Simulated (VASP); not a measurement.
# WCl4F2 (I422) in VASP: relaxation of cell and atoms with PBE

Aim: the relaxation of cell and atoms of WCl4F2 with PBE.

All numbers are computed with VASP 6.6.1; they aren't measurements. Logs are shortened: lines on timing, memory, paths and dates and some standing lists are left out, and cuts for length are marked.

## (1) Starting point

It takes space group I422 (No. 97, tetragonal). Conventional cell: a = 7.780 Å, b = 7.780 Å, c = 6.108 Å, α = 90.00°, β = 90.00°, γ = 90.00°. Around W (site symmetry 422) lie 8 Cl at 3.28 Å. Cl (site symmetry 2) has 2 F at 2.38 Å as nearest neighbours. F (site symmetry 222) is surrounded by 4 Cl at 2.38 Å.

The cell was built by a generator and needn't be a form met in nature.

## (2) Relaxation of cell and atoms, PBE

Input file INCAR:

```
SYSTEM = WCl4F2
  PREC = Normal
  ENCUT = 520
  EDIFF = 1E-4
  ISMEAR = 0
  SIGMA = 0.15
  LREAL = .FALSE.
  LASPH = .TRUE.
  NELM = 60
  ALGO = Fast
  ISIF = 3
  LWAVE = .FALSE.
  LCHARG = .FALSE.
  GGA = PE
  IBRION = 2
  NSW = 24
  EDIFFG = -0.08
  KPAR = 2
```

Input file KPOINTS:

```
Automatic mesh
0
G
  3 3 3
  0 0 0
```

Input file POSCAR:

```
WCl4F2
1.0
   -3.8899115300      3.8899115300      3.0539057000
    3.8899115300     -3.8899115300      3.0539057000
    3.8899115300      3.8899115300     -3.0539057000
W Cl F
1 4 2
Direct
    0.0000000000      0.0000000000      0.0000000000
    0.0836612500      0.9163387500      0.5000000000
    0.5836612500      0.0836612500      0.1673225000
    0.9163387500      0.4163387500      0.8326775000
    0.4163387500      0.5836612500      0.5000000000
    0.0000000000      0.5000000000      0.5000000000
    0.5000000000      0.0000000000      0.5000000000
```

Potentials or basis: VASP PAW PBE potentials, release 64 (W_sv, Cl, F).

Run with:

```
> cat potpaw_PBE.64/W_sv/POTCAR potpaw_PBE.64/Cl/POTCAR potpaw_PBE.64/F/POTCAR > POTCAR
> mpirun -np 2 vasp_std > vasp.out
```

OUTCAR:

```text
SYSTEM = WCl4F2
   PREC = Normal
   ENCUT = 520
   EDIFF = 1E-4
   ISMEAR = 0
   LREAL = .FALSE.
   LASPH = .TRUE.
   NELM = 60
   ISIF = 3
   GGA = PE
   IBRION = 2
   NSW = 24
   EDIFFG = -0.08

 ion  position               nearest neighbor table
   1  0.000  0.000  0.000-
   2  0.084  0.916  0.500-
   3  0.584  0.084  0.167-
   4  0.916  0.416  0.833-
   5  0.416  0.584  0.500-
   6  0.000  0.500  0.500-
   7  0.500  0.000  0.500-

  LATTYP: Found a body centered tetragonal cell.
 ALAT       =     7.7798230600
 C/A-ratio  =     0.7850835877

  Lattice vectors:

 A1 = (  -3.8899115300,   3.8899115300,   3.0539057000)
 A2 = (   3.8899115300,  -3.8899115300,   3.0539057000)
 A3 = (   3.8899115300,   3.8899115300,  -3.0539057000)

Analysis of symmetry for initial positions (statically):
=====================================================================
 Subroutine PRICEL returns:
 Original cell was already a primitive cell.

 Routine SETGRP: Setting up the symmetry group for a
 body centered tetragonal supercell.

 Subroutine GETGRP returns: Found  8 space group operations
 (whereof  8 operations were pure point group operations)
 out of a pool of 16 trial point group operations.

The static configuration has the point symmetry D_4 .

Analysis of symmetry for dynamics (positions and initial velocities):
=====================================================================
 Subroutine PRICEL returns:
 Original cell was already a primitive cell.

 Routine SETGRP: Setting up the symmetry group for a
 body centered tetragonal supercell.

 Subroutine GETGRP returns: Found  8 space group operations
 (whereof  8 operations were pure point group operations)
 out of a pool of 16 trial point group operations.

The dynamic configuration has the point symmetry D_4 .

 Subroutine INISYM returns: Found  8 space group operations
 (whereof  8 operations are pure point group operations),
 and found     1 'primitive' translations

----------------------------------------------------------------------------------------

                                     Primitive cell

  volume of cell :     184.8396

  direct lattice vectors                    reciprocal lattice vectors
    -3.889911530  3.889911530  3.053905700     0.000000000  0.128537628  0.163724767
     3.889911530 -3.889911530  3.053905700     0.128537628  0.000000000  0.163724767
     3.889911530  3.889911530 -3.053905700     0.128537628  0.128537628  0.000000000

  length of vectors
     6.291992009  6.291992009  6.291992009     0.208153119  0.208153119  0.181779656

  position of ions in fractional coordinates (direct lattice)
     0.000000000  0.000000000  0.000000000
     0.083661250  0.916338750  0.500000000
     0.583661250  0.083661250  0.167322500
     0.916338750  0.416338750  0.832677500
     0.416338750  0.583661250  0.500000000
     0.000000000  0.500000000  0.500000000
     0.500000000  0.000000000  0.500000000

  ion indices of the primitive-cell ions
   primitive index   ion index
                 1           1
                 2           2
                 3           3
                 4           4
                 5           5
                 6           6
                 7           7

----------------------------------------------------------------------------------------

 KPOINTS: Automatic mesh

Automatic generation of k-mesh.
 Grid dimensions read from file:
 generate k-points for:    3    3    3

 Generating k-lattice:

  Cartesian coordinates                     Fractional coordinates (reciprocal lattice)
     0.000000000  0.042845876  0.054574922     0.333333333  0.000000000  0.000000000
     0.042845876  0.000000000  0.054574922     0.000000000  0.333333333  0.000000000
     0.042845876  0.042845876  0.000000000     0.000000000  0.000000000  0.333333333

  Length of vectors
     0.069384373  0.069384373  0.060593219

  Shift w.r.t. Gamma in fractional coordinates (k-lattice)
     0.000000000  0.000000000  0.000000000

 Subroutine IBZKPT returns following result:
 ===========================================

 Found      6 irreducible k-points:

 Following reciprocal coordinates:
            Coordinates               Weight
  0.000000  0.000000  0.000000      1.000000
  0.333333 -0.000000  0.000000      8.000000
  0.333333  0.333333  0.000000      8.000000
 -0.333333  0.333333  0.000000      4.000000
 -0.333333  0.333333  0.333333      4.000000
 -0.333333 -0.333333  0.333333      2.000000
   k-points           NKPTS =      6   k-points in BZ     NKDIM =      6   number of bands    NBANDS=     33
   number of dos      NEDOS =    301   number of ions     NIONS =      7
   total plane-waves  NPLWV =  46656
   dimension x,y,z NGX =    36 NGY =   36 NGZ =   36
   dimension x,y,z NGXF=    72 NGYF=   72 NGZF=   72
   ions per type =               1   4   2
   NGX,Y,Z   is equivalent  to a cutoff of   9.51,  9.51,  9.51 a.u.
   NGXF,Y,Z  is equivalent  to a cutoff of  19.02, 19.02, 19.02 a.u.
 SYSTEM =  WCl4F2
   PREC   = normal    normal or accurate (medium, high low for compatibility)
   ISTART =      0    job   : 0-new  1-cont  2-samecut
   ICHARG =      2    charge: 1-file 2-atom 10-const
   ISPIN  =      1    spin polarized calculation?
   LNONCOLLINEAR =      F non collinear calculations
   LSORBIT =      F    spin-orbit coupling
   LASPH  =      T    aspherical Exc in radial PAW
   ENCUT  =  520.0 eV  38.22 Ry    6.18 a.u.  11.70 11.70 11.70*2*pi/ulx,y,z
   NELM   =     60;   NELMIN=  2; NELMDL= -5     # of ELM steps
   EDIFF  = 0.1E-03   stopping-criterion for ELM
   LREAL  =      F    real-space projection
   EDIFFG = -.8E-01   stopping-criterion for IOM
   NSW    =     24    number of steps for IOM
   IBRION =      2    ionic relax: 0-MD 1-quasi-New 2-CG
   NFREE  =      1    steps in history (QN), initial steepest desc. (CG)
   ISIF   =      3    stress and relaxation
   ISYM   =      2    0-nonsym 1-usesym 2-fastsym
   POTIM  = 0.5000    time-step for ionic-motion
   TEBEG  =    0.0;   TEEND  =   0.0 temperature during run
   PSTRESS=    0.0 pullay stress
   NELECT =      56.0000    total number of electrons
   NUPDOWN=      -1.0000    fix difference up-down
   EMIN   =  10.00;   EMAX   =-10.00  energy-range for DOS
   EFERMI =   0.00;   METHOD = LEGACY
   ISMEAR =     0;   SIGMA  =   0.15  broadening in eV -4-tet -1-fermi 0-gaus
   EFERMI_NEDOS =   21; number of points for ismear=-14 and -15
   IALGO  =     68    algorithm
   IMIX   =      4    mixing-type and parameters
     AMIX     =   0.40;   BMIX     =  1.00
     AMIX_MAG =   1.60;   BMIX_MAG =  1.00
  volume/ion in A,a.u.               =      26.41       178.19
  Fermi-wavevector in a.u.,A,eV,Ry     =   1.099527  2.077804 16.448888  1.208959
  Thomas-Fermi vector in A             =   2.235923
   LORBIT       =      0    0 simple, 1 ext, 2 COOP (PROOUT), +10 PAW based schemes
   GGA     = PE    functional components
   LHFCALC =     F    Hartree Fock is set to
   AEXX    =    0.0000 exact exchange contribution
   IVDW    =     0    specifies the selected vdW correction
   LEPSILON=     F    determine dielectric tensor
   LRPA    =     F    only Hartree local field effects (RPA)
 conjugate gradient relaxation of ions
 non-spin polarized calculation
 RMM-DIIS sequential band-by-band and
 Gauss-broadening in eV      SIGMA  =   0.15
  energy-cutoff  :      520.00
  volume of cell :      184.84
 maximum number of plane-waves:      5007
   NGX = 23   NGY = 23   NGZ = 23

--------------------------------------- Ionic step        1  -------------------------------------------

 number of electron      55.9999954 magnetization

 Free energy of the ion-electron system (eV)
  ---------------------------------------------------
  ext. energy  EPLUGINS =         0.00000000
  ---------------------------------------------------
  free energy    TOTEN  =       -15.68826155 eV

  energy without entropy =      -15.46721638  energy(sigma->0) =      -15.57773897

 E-fermi :  -0.2232     XC(G=0):  -8.0472

 val. band max:       -0.2415217317   @ k =   0.3333   0.3333   0.0000
 cond. band min:      -0.2217437506   @ k =   0.3333  -0.0000   0.0000
 fundamental gap:      0.0197779811
 Fermi energy:        -0.2232317427

 k-point     1 :       0.0000    0.0000    0.0000
  band No.  band energies     occupation
      1     -75.5389      2.00000
      2     -39.6194      2.00000
      3     -39.6194      2.00000
      4     -39.5590      2.00000
      5     -21.2560      2.00000
      6     -21.0434      2.00000
[... 321 lines left out ...]
  FREE ENERGIE OF THE ION-ELECTRON SYSTEM (eV)
  ---------------------------------------------------
  free  energy   TOTEN  =       -15.8979630498 eV

  energy  without entropy=      -15.8011151032  energy(sigma->0) =      -15.84953908

 E-fermi :   2.8636     XC(G=0):  -9.6057

 val. band max:        2.8394509225   @ k =   0.3333  -0.0000   0.0000
 cond. band min:       2.8705271978   @ k =   0.3333   0.3333   0.0000
 fundamental gap:      0.0310762753
 Fermi energy:         2.8635983987

 k-point     1 :       0.0000    0.0000    0.0000
  band No.  band energies     occupation
      1     -72.6130      2.00000
      2     -36.6840      2.00000
      3     -36.6434      2.00000
      4     -36.6434      2.00000
      5     -19.4673      2.00000
      6     -19.0621      2.00000
[... 205 lines left out ...]
     32       4.2909      0.00000
     33       4.4373      0.00000

 E-fermi :   3.3311     XC(G=0): -10.1943

 val. band max:        3.3273651516   @ k =   0.3333  -0.0000   0.0000
 cond. band min:       3.3598870940   @ k =   0.3333  -0.0000   0.0000
 fundamental gap:      0.0325219424
 Fermi energy:         3.3310772227

 k-point     1 :       0.0000    0.0000    0.0000
  band No.  band energies     occupation
      1     -72.5751      2.00000
      2     -36.6043      2.00000
      3     -36.6043      2.00000
      4     -36.5290      2.00000
      5     -17.4630      2.00000
      6     -17.2902      2.00000
[... 205 lines left out ...]
     32       5.4302      0.00000
     33       5.5557      0.00000

[... ionic steps 4 to 21 ...]

--------------------------------------- Ionic step       22  -------------------------------------------

 number of electron      56.0000010 magnetization

------------------------ aborting loop because EDIFF is reached ----------------------------------------

  FORCE on cell =-STRESS in cart. coord.  units (eV):
  Direction    XX          YY          ZZ          XY          YZ          ZX
  --------------------------------------------------------------------------------------
  -------------------------------------------------------------------------------------
  Total        0.5396695      0.5396695      0.8569798      0.0000000      0.0000000     -0.0000000
  in kB        7.7509701      7.7509701     12.3083202      0.0000000      0.0000000     -0.0000000
  external PRESSURE =       9.2700868 kB  Pullay stress =       0.0000000 kB
[... 67 lines left out ...]
  energy  without entropy=      -22.2168867747  energy(sigma->0) =      -22.26259287

--------------------------------------- Ionic step       24  -------------------------------------------

 number of electron      56.0000007 magnetization

 Free energy of the ion-electron system (eV)
  ---------------------------------------------------
  ext. energy  EPLUGINS =         0.00000000
  ---------------------------------------------------
  free energy    TOTEN  =       -22.31306571 eV

  energy without entropy =      -22.22288002  energy(sigma->0) =      -22.26797286

 E-fermi :   3.8192     XC(G=0): -10.4774

 val. band max:        3.7999257375   @ k =   0.3333  -0.0000   0.0000
 cond. band min:       3.8531733129   @ k =   0.3333  -0.0000   0.0000
 fundamental gap:      0.0532475755
 Fermi energy:         3.8191815567

 k-point     1 :       0.0000    0.0000    0.0000
  band No.  band energies     occupation
      1     -72.0666      2.00000
      2     -36.0880      2.00000
      3     -36.0825      2.00000
      4     -36.0825      2.00000
      5     -17.0437      2.00000
      6     -16.7755      2.00000
[... 239 lines left out ...]
  FREE ENERGIE OF THE ION-ELECTRON SYSTEM (eV)
  ---------------------------------------------------
  free  energy   TOTEN  =       -22.3130657069 eV

  energy  without entropy=      -22.2228800189  energy(sigma->0) =      -22.26797286

 reached required accuracy - stopping structural energy minimisation
```

Wall time 2.7 min (2 MPI ranks of Intel Xeon Platinum 8559C (Emerald Rapids), shared host); peak memory 0.22 GiB.

Results:

| Item | Value |
| --- | --- |
| Free energy | -22.3131 eV |
| Relaxed volume | 16.05 Å³/atom |
| Relaxed cell | a = 5.267 Å, b = 5.267 Å, c = 5.267 Å, α = 110.51°, β = 110.51°, γ = 107.42° |
| Space group after relaxing (to 0.05 Å) | I4/mmm (No. 139) |
| Energy gained by relaxing | 946.4 meV/atom |
| Ionic steps | 24 |
| Pressure after relaxing | 0.0 GPa |
| Largest force after relaxing | 0.044 eV/Å |
| Band gap on the k mesh | none (metal or under the smearing width) |

Forces on the atoms (eV/Å):
```
W    0.000  0.000  0.000
Cl  -0.031  0.031  0.000
Cl   0.031  0.031  0.000
Cl  -0.031 -0.031  0.000
Cl   0.031 -0.031  0.000
F    0.000  0.000  0.000
F    0.000  0.000  0.000
```

Step by step:
```csv
step,energy change (eV),largest force (eV/Å),pressure (GPa),volume (Å³)
1,0.0000,1.1248,-6.84,184.84
2,-1.8040,1.6214,-5.43,156.06
3,-0.2097,4.3485,56.40,85.88
4,-2.7697,2.5637,0.61,132.20
5,-3.0161,3.4276,13.99,109.82
6,-3.0993,3.1482,8.59,116.23
7,-3.9335,2.6892,9.58,111.52
8,-4.7424,1.5232,21.91,97.16
9,-5.8925,0.7395,7.48,106.45
10,-6.1409,0.3115,-3.04,118.20
11,-6.1645,0.3816,-1.13,115.55
12,-6.1656,0.4012,-0.86,115.14
13,-6.2101,0.3985,-0.70,114.79
14,-6.3385,0.3312,-0.13,113.69
15,-6.5452,0.2055,1.32,111.28
16,-6.2798,0.4844,6.23,105.66
17,-6.5981,0.0674,2.06,109.95
18,-6.5997,0.0082,2.61,109.37
19,-6.6061,0.1317,-0.92,113.58
20,-6.6200,0.0877,0.49,111.65
21,-6.6199,0.0722,0.71,111.49
22,-6.6201,0.0884,0.93,111.55
23,-6.6200,0.0797,0.79,111.60
24,-6.6248,0.0444,0.02,112.37
```

Final structure:
```yaml
crystal:
  lattice:
    - [-3.00187, 3.00187, 3.11744]
    - [3.00187, -3.00187, 3.11744]
    - [3.00187, 3.00187, -3.11744]
  atoms:
    - { symbol: W, position: [0.00000, 0.00000, 0.00000] }
    - { symbol: Cl, position: [0.99876, 0.00124, 0.50000] }
    - { symbol: Cl, position: [0.49876, 0.99876, 0.99751] }
    - { symbol: Cl, position: [0.00124, 0.50124, 0.00249] }
    - { symbol: Cl, position: [0.50124, 0.49876, 0.50000] }
    - { symbol: F, position: [0.00000, 0.50000, 0.50000] }
    - { symbol: F, position: [0.50000, 0.00000, 0.50000] }
```

Levels at points of the mesh, in eV from the Fermi level:
```csv
k point,band 26,band 27,band 28,band 29,band 30,band 31
"(0.00, 0.00, 0.00)",-0.28,-0.27,-0.23,-0.07,-0.03,0.06
```

Caveat: the k mesh is coarse (spacing up to 0.44 Å⁻¹), so the values aren't converged; the volume moved by over 15 % at a fixed basis, so the end points are rough; the relaxation stopped at a loose force limit of 0.08 eV/Å, so its end isn't a converged minimum.
